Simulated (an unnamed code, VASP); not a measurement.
# AgB: VASP beside the unnamed code

Wanted: the spread between two codes on one cell, functional and k mesh. The cell is generated by rule, not measured, and may not be a known phase. The cell is taken from a series of runs on this material, whose earlier steps may have relaxed, scaled, displaced or heated it; both programs get it as it stands.

Program: the unnamed code. Level of theory: plane waves, with VASP 6.6.1 beside it; PBE. Results are calculated unless marked as measured.

The structure was built from a prototype and need not be the compound's stable phase.

## Step 1: The starting structure

The structure is cubic, space group Pm-3m (No. 221). Conventional cell: a = 2.912 Å, b = 2.912 Å, c = 2.912 Å, α = 90.00°, β = 90.00°, γ = 90.00°. B has 8 Ag at 2.52 Å nearest. Nearest to Ag lie 8 B at 2.52 Å. Farther neighbours are not listed.

As a file:

```xyz
2
Lattice="2.9125 0.0000 0.0000 0.0000 2.9125 0.0000 0.0000 0.0000 2.9125" Properties=species:S:1:pos:R:3 pbc="T T T"
B     1.4562    1.4562    1.4562
Ag    0.0000    0.0000    0.0000
```

## Step 2: VASP: relaxation of cell and atoms, PBE

The relaxed volume is the usual yardstick between codes: in a stiff, nearly cubic crystal its relative difference is about their pressure difference at one cell divided by the bulk modulus.

Lines of VASP's logs that name or quote its potential files are left out.

INCAR reads:

```
SYSTEM = AgB
PREC     = Accurate       ! precision mode
ENCUT    = 600            ! plane-wave cutoff, eV
EDIFF    = 1E-7           ! SCF threshold, eV
ISMEAR   = 1              ! smearing method
SIGMA    = 0.15           ! smearing width, eV
LREAL    = .FALSE.        ! projectors in reciprocal space
LASPH    = .TRUE.         ! aspherical terms in the spheres
NELM     = 60             ! most SCF steps
ALGO     = Fast           ! electronic algorithm
ISIF     = 3              ! what is computed and relaxed
LWAVE    = .FALSE.        ! write WAVECAR
LCHARG   = .FALSE.        ! write CHGCAR
GGA      = PE             ! functional
IBRION   = 2              ! ionic algorithm
NSW      = 80             ! ionic steps
EDIFFG   = -0.001         ! ionic threshold
```

POSCAR reads:

```
AgB
1.0
    2.9124701374      0.0000000000      0.0000000000
    0.0000000000      2.9124701374      0.0000000000
    0.0000000000      0.0000000000      2.9124701374
B Ag
1 1
Direct
    0.5000000000      0.5000000000      0.5000000000
    0.0000000000      0.0000000000      0.0000000000
```

KPOINTS reads:

```
Automatic mesh
0
G
  12 12 12
  0 0 0
```

PAW data sets: B and Ag (PBE family, release 64).

Command:

```bash
mpirun -np 1 vasp_std > vasp.out
```

Numbers of over 12 decimals in the logs are rounded to 6 here.

Output:

```text
[banner, memory and clock lines left out]
POSCAR found type information on POSCAR B Ag
 POSCAR found :  2 types and       2 ions
 LDA part: xc-table for (Slater+PW92), standard interpolation
 POSCAR, INCAR and KPOINTS ok, starting setup
 FFT: planning ... GRIDC
 FFT: planning ... GRID_SOFT
 FFT: planning ... GRID
 WAVECAR not read
 entering main loop
N       E                     dE             d eps       ncg     rms          rms(c)
DAV:   1     0.623146619908E+02    0.62315E+02   -0.77795E+03  1880   0.134E+03
DAV:   2    -0.651971628096E+01   -0.68834E+02   -0.65355E+02  1976   0.242E+02
DAV:   3    -0.780304911930E+01   -0.12833E+01   -0.12723E+01  2135   0.340E+01
DAV:   4    -0.780790890287E+01   -0.48598E-02   -0.48584E-02  2073   0.223E+00
DAV:   5    -0.780793885556E+01   -0.29953E-04   -0.29952E-04  2157   0.181E-01    0.998E+00
RMM:   6    -0.680746114323E+01    0.10005E+01   -0.44272E+00  1848   0.196E+01    0.894E+00
RMM:   7    -0.667667471642E+01    0.13079E+00   -0.28250E-01  1848   0.515E+00    0.439E+00
RMM:   8    -0.666481356362E+01    0.11861E-01   -0.23313E-02  1848   0.164E+00    0.560E-01
RMM:   9    -0.666200664076E+01    0.28069E-02   -0.57658E-03  1848   0.710E-01    0.338E-02
RMM:  10    -0.666203557316E+01   -0.28932E-04   -0.21437E-04  1848   0.106E-01    0.162E-02
RMM:  11    -0.666203962086E+01   -0.40477E-05   -0.16992E-05  1848   0.361E-02    0.511E-03
RMM:  12    -0.666203940249E+01    0.21837E-06   -0.36222E-06  1848   0.165E-02    0.336E-03
RMM:  13    -0.666203917631E+01    0.22617E-06   -0.79129E-07  1543   0.735E-03    0.196E-03
RMM:  14    -0.666203932135E+01   -0.14504E-06   -0.19330E-07  1286   0.327E-03    0.671E-04
RMM:  15    -0.666203932569E+01   -0.43390E-08   -0.39745E-08   982   0.154E-03
   1 F= -.66620393E+01 E0= -.66626248E+01  d E =-.666204E+01
       N       E                     dE             d eps       ncg     rms          rms(c)
DAV:   1    -0.666254391744E+01   -0.50460E-03   -0.75086E-03  2136   0.112E+00    0.149E-01
RMM:   2    -0.666207826592E+01    0.46565E-03   -0.14398E-03  1848   0.378E-01    0.776E-02
RMM:   3    -0.666205579765E+01    0.22468E-04   -0.43962E-05  1848   0.611E-02    0.373E-02
RMM:   4    -0.666205122947E+01    0.45682E-05   -0.17548E-05  1848   0.342E-02    0.938E-03
RMM:   5    -0.666205173024E+01   -0.50076E-06   -0.24898E-06  1848   0.174E-02    0.251E-03
RMM:   6    -0.666205165362E+01    0.76614E-07   -0.45637E-07  1608   0.632E-03
   2 F= -.66620517E+01 E0= -.66626280E+01  d E =-.123279E-04
       N       E                     dE             d eps       ncg     rms          rms(c)
DAV:   1    -0.666209279995E+01   -0.41070E-04   -0.58117E-04  2114   0.311E-01    0.416E-02
RMM:   2    -0.666205801846E+01    0.34781E-04   -0.11085E-04  1848   0.105E-01    0.216E-02
RMM:   3    -0.666205539240E+01    0.26261E-05   -0.33155E-06  1848   0.168E-02    0.105E-02
RMM:   4    -0.666205410763E+01    0.12848E-05   -0.13660E-06  1847   0.963E-03    0.268E-03
RMM:   5    -0.666205398549E+01    0.12213E-06   -0.20069E-07  1143   0.492E-03    0.735E-04
RMM:   6    -0.666205396675E+01    0.18749E-07   -0.38485E-08   990   0.186E-03
   3 F= -.66620540E+01 E0= -.66626330E+01  d E =-.146411E-04
[... lines that VASP prints between these steps are left out, but for these:]
 reached required accuracy - stopping structural energy minimisation
```

From OUTCAR (step 2):

```text
 ion  position               nearest neighbor table
   1  0.500  0.500  0.500-   2 2.52   2 2.52   2 2.52   2 2.52   2 2.52   2 2.52   2 2.52   2 2.52

   2  0.000  0.000  0.000-   1 2.52   1 2.52   1 2.52   1 2.52   1 2.52   1 2.52   1 2.52   1 2.52

----------------------------------------------------------------------------------------

  volume of cell :      24.7050

  direct lattice vectors                    reciprocal lattice vectors
     2.912470137  0.000000000  0.000000000     0.343351160  0.000000000  0.000000000
     0.000000000  2.912470137  0.000000000     0.000000000  0.343351160  0.000000000
     0.000000000  0.000000000  2.912470137     0.000000000  0.000000000  0.343351160

 Following reciprocal coordinates:
            Coordinates               Weight
  0.000000  0.000000  0.000000      1.000000
  0.083333  0.000000  0.000000      6.000000
  0.166667  0.000000  0.000000      6.000000
  0.250000  0.000000  0.000000      6.000000
  0.333333  0.000000  0.000000      6.000000
  0.416667  0.000000  0.000000      6.000000
  0.500000  0.000000  0.000000      3.000000
  0.083333  0.083333  0.000000     12.000000
  0.166667  0.083333  0.000000     24.000000
  0.250000  0.083333  0.000000     24.000000
  0.333333  0.083333  0.000000     24.000000
  0.416667  0.083333  0.000000     24.000000
  0.500000  0.083333  0.000000     12.000000
  0.166667  0.166667  0.000000     12.000000
  0.250000  0.166667  0.000000     24.000000
  0.333333  0.166667  0.000000     24.000000
  0.416667  0.166667  0.000000     24.000000
  0.500000  0.166667  0.000000     12.000000
  0.250000  0.250000  0.000000     12.000000
  0.333333  0.250000  0.000000     24.000000
  0.416667  0.250000  0.000000     24.000000
  0.500000  0.250000  0.000000     12.000000
  0.333333  0.333333  0.000000     12.000000
  0.416667  0.333333  0.000000     24.000000
 [... further k-points ...]
   k-points           NKPTS =     84   k-points in BZ     NKDIM =     84   number of bands    NBANDS=     11
[...]
band No.  band energies     occupation
      1      -2.7597      2.00000
      2       1.8890      2.00000
      3       1.9221      2.00000
      4       3.8052      2.00000
      5       3.8707      2.00000
      6       3.9444      2.00000
      7      10.0469     -0.00000
      8      10.1043     -0.00000
      9      10.7388     -0.00000
     10      17.1532      0.00000
     11      20.7441      0.00000

 k-point     9 :       0.1667    0.0833    0.0000
  band No.  band energies     occupation
      1      -2.4121      2.00000
      2       1.9472      2.00000
      3       2.0399      2.00000
      4       3.5717      2.00000
      5       3.6680      2.00000
      6       3.9453      2.00000
      7       8.9313     -0.00878
      8      10.5448     -0.00000
      9      11.1852     -0.00000
     10      17.5380      0.00000
     11      20.6463      0.00000

 k-point    10 :       0.2500    0.0833    0.0000
  band No.  band energies     occupation
      1      -1.8549      2.00000
      2       2.0176      2.00000
      3       2.1285      2.00000
      4       3.3080      2.00000
      5       3.3949      2.00000
      6       3.9712      2.00000
      7       7.6682      2.00000
      8      11.1996     -0.00000
      9      11.8090      0.00000
     10      17.8284      0.00000
     11      20.3988      0.00000

 k-point    11 :       0.3333    0.0833    0.0000
  band No.  band energies     occupation
      1      -1.1230      2.00000
      2       1.9431      2.00000
      3       2.1289      2.00000
      4       3.1282      2.00000
      5       3.1455      2.00000
      6       3.9989      2.00000
      7       6.6250      2.00000
      8      11.9124      0.00000
      9      12.4749      0.00000
     10      18.0477      0.00000
     11      20.1223      0.00000

 [... further k-points ...]

------------------------ aborting loop because EDIFF is reached ----------------------------------------

  FORCE on cell =-STRESS in cart. coord.  units (eV):
  Direction    XX          YY          ZZ          XY          YZ          ZX
  --------------------------------------------------------------------------------------
  augment    92.58719    92.58719    92.58719    -0.00000     0.00000     0.00000
  -------------------------------------------------------------------------------------
  Total        0.0010523      0.0010523      0.0010523     -0.0000000     -0.0000000      0.0000000
  in kB        0.0683253      0.0683253      0.0683253     -0.0000000     -0.0000000      0.0000000
  external PRESSURE =       0.0683253 kB  Pullay stress =       0.0000000 kB

 VOLUME and BASIS-vectors are now :
 -----------------------------------------------------------------------------
  energy-cutoff  :      600.00
  volume of cell :       24.68
      direct lattice vectors                 reciprocal lattice vectors
     2.911291926  0.000000000 -0.000000000     0.343490116 -0.000000000 -0.000000000
     0.000000000  2.911291926  0.000000000    -0.000000000  0.343490116 -0.000000000
     0.000000000  0.000000000  2.911291926     0.000000000 -0.000000000  0.343490116

 POSITION                                       TOTAL-FORCE (eV/Angst)
 -----------------------------------------------------------------------------------
      1.45565      1.45565      1.45565         0.000000     -0.000000      0.000000
      0.00000      0.00000      0.00000        -0.000000      0.000000      0.000000
 -----------------------------------------------------------------------------------
    total drift:                                0.000000      0.000000      0.000000

  FREE ENERGIE OF THE ION-ELECTRON SYSTEM (eV)
  ---------------------------------------------------
  free  energy   TOTEN  =        -6.6620539667 eV

  energy  without entropy=       -6.6637909773  energy(sigma->0) =       -6.66263297

 reached required accuracy - stopping structural energy minimisation

[... 13 further parts left out ...]
```

CONTCAR:

```
AgB
   1.00000000000000
     2.9112919260771970    0.0000000000000000   -0.0000000000000000
     0.0000000000000000    2.9112919260771970    0.0000000000000000
     0.0000000000000000    0.0000000000000000    2.9112919260771970
  B               Ag
     1     1
Direct
     0.5000000000000000    0.5000000000000000    0.5000000000000000
     0.0000000000000000    0.0000000000000000    0.0000000000000000
```

## Step 3: unnamed code: relaxation of cell and atoms, PBE

The unnamed code runs on its default PAW (the set named soft_2) files.

The same cell, functional, mesh and smearing now go to the unnamed code, which takes its cutoff from its data sets.

input.yaml reads:

```yaml
crystal:
  lattice:
    - [2.9124701374, 0.0, 0.0]
    - [0.0, 2.9124701374, 0.0]
    - [0.0, 0.0, 2.9124701374]
  atoms:
    - { symbol: B, position: [0.5, 0.5, 0.5] }
    - { symbol: Ag, position: [0.0, 0.0, 0.0] }
kpoints:
  mp_grid: { grid: [12, 12, 12] }
hamiltonian:
  xc: pbe
scf:
  occupations: { method: methfessel_paxton, width: 0.15 }
output:
  forces: true
  stress: true
  eigenvalues: true
relax:
  adjacent_minimum: "off"
  f_tol: 0.001
  max_steps: 60
  cell: { stress_tol: 0.01 }
```

Command:

```bash
dft run input.yaml --threads 2 --pin off --max-ram 5120MiB --backend cpu --events-out ev --progress --plain --runs-dir out
```

Output:

```text
Engine: dft, x86_64-unknown-linux-gnu
Pseudopotentials: kind: paw
Pseudopotential: B, paw, valence charge 3, recommended cutoff 420 eV (normal), B.paw
Pseudopotential: Ag, paw, valence charge 19, recommended cutoff 420 eV (normal), Ag.paw
Functional definition: PBE
  parameter kappa = 0.804
  parameter beta = 0.066725
  exchange = pbe_x(kappa = kappa, mu = beta*pi^2/3)
  correlation = pbe_c(beta = beta)
Crystal: 2 atoms, lattice volume = 24.705 Å³
Basis set: ecut = 420 eV, 461 PW (Γ), exchange–correlation on 40×40×40 points (8 copies of the dense FFT grid, shifted against one another)
Bands: 15, of which v1, the nominal top of the filled ones, is band 11 counted from 1 (10 counted from 0)
Symmetry: 48 space group operations
Space group: Pm-3m (ITA 221), of the structure as read, at distance tolerance 2.9e-5 Å
k-points: 84 of 1728
Non-local potential: B, projectors of the file, l = 0: 2, l = 1: 2, l = 2: 1
Non-local potential: Ag, projectors of the file, l = 0: 3, l = 1: 2, l = 2: 2, l = 3: 1
PAW form: soft (Blöchl's): semilocal exchange-correlation on the pseudo side does not see the compensation charge
PAW one-centre angular grid: B, 110 points (default); XC on 64 Gauss nodes
PAW one-centre angular grid: Ag, 590 points (default); XC on 64 Gauss nodes
Initial density: superposition of atomic densities (neutral atoms: chi_scale 0, normalization atom), corrected by the library's trained network
Initial wavefunctions: pseudopotential atomic-orbital guess
Functional: x = pbe(κ = 0.804, μ = 0.219515), c = pbe(β = 0.066725)
SCF iter   1: F=—  HF=-7743.708386 eV  |F-HF|=—  |Δ(HF+E_count)|=         —  Δρ=1.85e-3  dr2=5.96e-4  ethr=1.77e-3  ⟨swp⟩=4.1  Hψ=5510  notcnv=0
preconditioner: auto → none  [metal: Δε(μ)=0.039 eV  Ē_g=10.986 eV  σ=0.150 eV  W_gap=0.21  n_scr=6 (ndim 8)  ℏωp=28.0 eV  f_vac=0.000  D(μ)=0.46/eV (n_scr^D=0)  sad-step TF]
SCF iter   2: F=—  HF=-7743.708668 eV  |F-HF|=—  |Δ(HF+E_count)|=   2.82e-4  S|Δr|=    0.00e0  Δρ=1.18e-3  dr2=3.05e-4  ethr=2.71e-6  ⟨swp⟩=2.6  Hψ=2471  notcnv=0
SCF iter   3: F=—  HF=-7743.708660 eV  |F-HF|=—  |Δ(HF+E_count)|=   8.19e-6  S|Δr|=    0.00e0  Δρ=2.48e-4  dr2=1.09e-5  ethr=1.39e-6  ⟨swp⟩=1.9  Hψ=1681  notcnv=0
SCF iter   4: F=—  HF=-7743.708641 eV  |F-HF|=—  |Δ(HF+E_count)|=   1.86e-5  S|Δr|=    0.00e0  Δρ=4.78e-5  dr2=2.40e-7  ethr=4.95e-8  ⟨swp⟩=2.5  Hψ=2191  notcnv=0
SCF iter   5: F=-7743.708642 eV  HF=-7743.708642 eV  |F-HF|=2.04e-9  |Δ(HF+E_count)|=   2.98e-7  S|Δr|=    0.00e0  Δρ=4.85e-6  dr2=3.53e-9  ethr=4.55e-10  ⟨swp⟩=5.1  Hψ=5440  notcnv=0
SCF 1 converged in 5 iterations: F = -7743.708642 eV  dr2 = 3.53e-9
  greatest PAW one-centre occupation: 1.000 electrons in one spin orbital (limit 2), on the Ag atom at site 1 (counted from 0), in its partial waves of l = 0
relax step   1: F+E_penalty+E_count = -7743.70864174 eV  Δ(F+E_penalty+E_count) = +0.000e0 eV  max|allowed force component| = 2.301e-31 eV/Å  Δτ_max = 0.0000 Å  P = +0.025 GPa  Ω = 24.705 Å³  (5 SCF iters, dr2 threshold 1.00e-7 eV, accepted)
[...]
relax step   2: F+E_penalty+E_count = -7743.70863712 eV  Δ(F+E_penalty+E_count) = +4.623e-6 eV  max|allowed force component| = 1.052e-30 eV/Å  Δτ_max = 0.0000 Å  P = -0.007 GPa  Ω = 24.711 Å³  energy of the carried Pulay correction = -4.960e-6 eV  (4 SCF iters, dr2 threshold 1.61e-9 eV, accepted)
[...]
relax step   3: F+E_penalty+E_count = -7743.70864386 eV  Δ(F+E_penalty+E_count) = -6.743e-6 eV  max|allowed force component| = 5.259e-31 eV/Å  Δτ_max = 0.0000 Å  P = -0.008 GPa  Ω = 24.711 Å³  stress off target by 7.56e-3 GPa  SCF on the basis re-selected at this cell (its energy is not comparable with the rows above)  (5 SCF iters)
basis re-selected at this cell: Δ(F+E_penalty+E_count) = -6.743e-6 eV, ΔP = -0.000 GPa vs the last step (what re-selecting the basis moved, of the pressure what is left beyond the Pulay correction that the steps carried, after the strain that the cell walked since its last selection, with what the two solves' SCF thresholds leave and, on support functions, any second-order correction that the steps lacked; it is no m [...]
SCF converged after 5 iterations
Stability not checked: this state was not tested for a lower state beside it, because cold or Methfessel-Paxton smearing, or corrected tetrahedra, fill the levels in a way that the test cannot read (fill_not_monotonic; see scf.lower_state_search)
Free energy (F): -7743.708644 eV
Harris-Foulkes:  -7743.708644 eV  (|F-HF|=9.09e-13)
Internal energy: -7743.710371 eV  (E = F + TS)
E sigma→0 (E₀):  -7743.709076 eV
Entropy (-TS):   0.001727 eV (0.864 meV/atom)
Fermi energy:    15.675499 eV
--- Per-component energies (eV) ---
  E_band       = -256.106344
  E_kinetic    = 565.907210
  E_local      = -2541.922742  (includes V_loc(G=0)·N_el)
  E_nonlocal   = 92.387348
  E_hartree    = 1154.534659
  E_xc         = -215.016728
  E_vxc        = -270.586911  (∫ρ·V_xc dr)
  E_paw        = -3978.659012  (= ΣΔE_a)
  E_vpaw       = -410.960877  (= ΣTr[D̂ρ^β])
  E_aug_tail   = 0.000312  (compensation charges beyond the density's cutoff)
  E_ewald      = -2820.941418
  E_smearing   = 0.001727  (= −TS)
  E_closure    = -0.000000  (closes the sum)
  Σ components = -7743.708644   (vs F -7743.708644, Δ=0.00e0)
--- Forces (eV/Å), atoms counted from 1 ---
  atom   1  B      0.00000000    -0.00000000     0.00000000
  atom   2  Ag     0.00000000     0.00000000    -0.00000000
  max |Σ_I F_I| component: 1.58e-30 eV/Å
--- Stress (GPa, compression-positive) ---
       -0.007559      -0.000000       0.000000
       -0.000000      -0.007559      -0.000000
        0.000000       0.000000      -0.007559
  P = ⅓ Tr σ = -0.0076 GPa (-0.076 kbar)
--- Band table (eV; the first three rows and the last of 84) ---
  k-point 0: bands = [... 7 lower, 11.0958, 11.0958, 11.0958, 17.4635, 17.4635, 17.4635, 23.7394, 27.7154]
  k-point 1: bands = [... 7 lower, 11.0041, 11.0041, 11.1019, 16.9692, 17.6387, 17.6387, 23.9677, 27.6295]
  k-point 2: bands = [... 7 lower, 10.7706, 10.7706, 11.1186, 15.8421, 18.1174, 18.1174, 24.3742, 27.3911]
  k-point 83: bands = [... 7 lower, 11.8727, 11.8727, 12.8909, 18.0691, 18.0691, 18.0691, 19.9467, 19.9467]
--- Relaxed structure (2 steps of the walk, 2 accepted, 1 SCFs on fresh bases) ---
  F+E_penalty+E_count = -7743.70864386 eV   max|allowed force component| = 5.259e-31 eV/Å   (the final SCF, on the basis selected at the relaxed cell)
  cell:  # Å, volume = 24.7111 Å³
    - [2.912711, 0, 0.0]
    - [0, 2.912711, 0.0]
    - [0.0, 0.0, 2.912711]
  atoms:
    - { symbol: B, position: [0.500000, 0.500000, 0.500000] }
    - { symbol: Ag, position: [0, 0, 0.0] }
```

The job ended after 6.5 s (2 threads of AMD EPYC 7R43 (Zen 3), shared host; peak memory 0.37 GiB).

In the SCF lines HF is the Harris–Foulkes energy and dr2 the Hartree energy of the density residual, in eV; the loop may stop once dr2 is under the threshold and the program's other checks hold. Hψ counts applications of the Hamiltonian.

## Step 4: Side by side

Known differences besides the potentials themselves: the data sets hold 22 valence electrons in the unnamed code (on its default PAW (the set named soft_2) files) and 14 in VASP; the cutoff is 420 eV in the unnamed code and 600 eV in VASP; the unnamed code adds a Pulay correction to the stress that steers its cell, VASP none. Total energies have different zeros and are not compared.

Compared:

| quantity | unnamed code | VASP | difference |
| --- | --- | --- | --- |
| volume (Å³) | 24.71 | 24.68 | +0.15 % |
| edge a after relaxation, in the typed setting (Å) | 2.913 | 2.911 | +0.05 % |

## Step 5: Outcome

```yaml
difference_in_volume_relaxation_of_cell_and_atoms_pbe: 0.15 %
```

What this shows: The difference in volume is 0.15 % (relaxation of cell and atoms, PBE), within the 1.2 % picked in this series as the mark of a large difference, as far as the stopping tolerances let one tell. The data sets hold unlike numbers of valence electrons (22 in the unnamed code and 14 in VASP), so part of the differences may come from the potentials. Such differences can come from data sets, numerical settings and the points named under the comparisons, not from the functional's error against experiment.

[Lines on the potential files, build, host, timing and source positions are cut from VASP's logs without a mark.]

[Logs are printed without paths, hosts, clocks, repeated set-up lines and the standing remarks that a program may print on its own settings, such as how far it seeks lower states.]

[Hosts, paths, dates, database ids (printed as entryN), source tags and the programs' standing remarks are cut or masked in the printed files.]

[VASP runs that did not converge can be left out without a line of their own.]
